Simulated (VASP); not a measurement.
Computed with PBEsol GGA, VASP's PBE PAW potentials (set 64) (plane waves; VASP).

Input for VASP

### KPOINTS
```
Regular mesh
0
gamma
 14 14 14
0 0 0
```

**INCAR**
```
SYSTEM = ZrN
PREC = Accurate; ENCUT = 620; LREAL = .FALSE.
LASPH = .TRUE.
EDIFF = 1E-6; NELM = 100; ALGO = Normal
LMAXMIX = 4
ISMEAR = 1; SIGMA = 0.1
GGA = PS
IBRION = 2; NSW = 40; ISIF = 3
EDIFFG = -0.02; PSTRESS = 200
LWAVE = .FALSE.; LCHARG = .FALSE.
```

POSCAR:
```
ZrN
1
    0.0000000000     2.2284601889     2.2284601889
    2.2284601889    -0.0000000000     2.2284601889
    2.2284601889     2.2284601889    -0.0000000000
Zr N
1 1
Direct
  0.0000000000   0.0000000000   1.0000000000
  0.5000000000   0.5000000000   0.5000000000
```

POTCAR, in this order: Zr_sv N (PBE.64 set). Program: vasp_std.

The resulting files:

### OSZICAR
```
       N       E                     dE             d eps       ncg     rms          rms(c)
DAV:   1     0.149488362892E+03    0.14949E+03   -0.10697E+04  2496   0.163E+03
DAV:   2    -0.163756893106E+02   -0.16586E+03   -0.15723E+03  2924   0.413E+02
DAV:   3    -0.243283463620E+02   -0.79527E+01   -0.78593E+01  3432   0.903E+01
DAV:   4    -0.246568782275E+02   -0.32853E+00   -0.32835E+00  3364   0.163E+01
DAV:   5    -0.246645104041E+02   -0.76322E-02   -0.76318E-02  3436   0.210E+00    0.273E+01
DAV:   6    -0.215345082530E+02    0.31300E+01   -0.15175E+01  3012   0.345E+01    0.117E+01
DAV:   7    -0.214830203768E+02    0.51488E-01   -0.92049E-01  3380   0.842E+00    0.806E+00
DAV:   8    -0.214663869324E+02    0.16633E-01   -0.15837E-01  2900   0.403E+00    0.135E+00
DAV:   9    -0.214612862299E+02    0.51007E-02   -0.38380E-02  3544   0.140E+00    0.513E-01
DAV:  10    -0.214611773918E+02    0.10884E-03   -0.27421E-03  2872   0.668E-01    0.225E-01
DAV:  11    -0.214611629485E+02    0.14443E-04   -0.22972E-04  2916   0.182E-01    0.431E-02
DAV:  12    -0.214611592815E+02    0.36671E-05   -0.61417E-06  3300   0.267E-02    0.364E-03
DAV:  13    -0.214611594855E+02   -0.20408E-06   -0.20620E-07  1628   0.551E-03
   1 F= -.18698267E+02 E0= -.18697943E+02  d E =-.186983E+02
```

OUTCAR:
```
------------------------ aborting loop because EDIFF is reached ----------------------------------------
  FORCE on cell =-STRESS in cart. coord.  units (eV):
  Direction    XX          YY          ZZ          XY          YZ          ZX
  --------------------------------------------------------------------------------------
  Total        2.7596996      2.7596996      2.7596996      0.0000000      0.0000000     -0.0000000
  in kB      199.7688421    199.7688421    199.7688421      0.0000000      0.0000000     -0.0000000
  external PRESSURE =      -0.2311579 kB  Pullay stress =     200.0000000 kB
  volume of cell :       22.13
      direct lattice vectors                 reciprocal lattice vectors
     0.000000000  2.228460189  2.228460189    -0.224370174  0.224370174  0.224370174
     2.228460189  0.000000000  2.228460189     0.224370174 -0.224370174  0.224370174
     2.228460189  2.228460189  0.000000000     0.224370174  0.224370174 -0.224370174
  FREE ENERGIE OF THE ION-ELECTRON SYSTEM (eV)
  ---------------------------------------------------
  free  energy   TOTEN  =       -21.4611594855 eV

  energy  without entropy=      -21.4601894860  energy(sigma->0) =      -21.46083615
  enthalpy is  TOTEN    =       -18.6982665969 eV   P V=        2.7628928887

 reached required accuracy - stopping structural energy minimisation
```
(Selected blocks of OUTCAR.)

The compound is ZrN in the rock salt structure. It was relaxed first under an external pressure of 20 GPa. The electron count is odd and the run is not spin-polarised, which forces a metal.
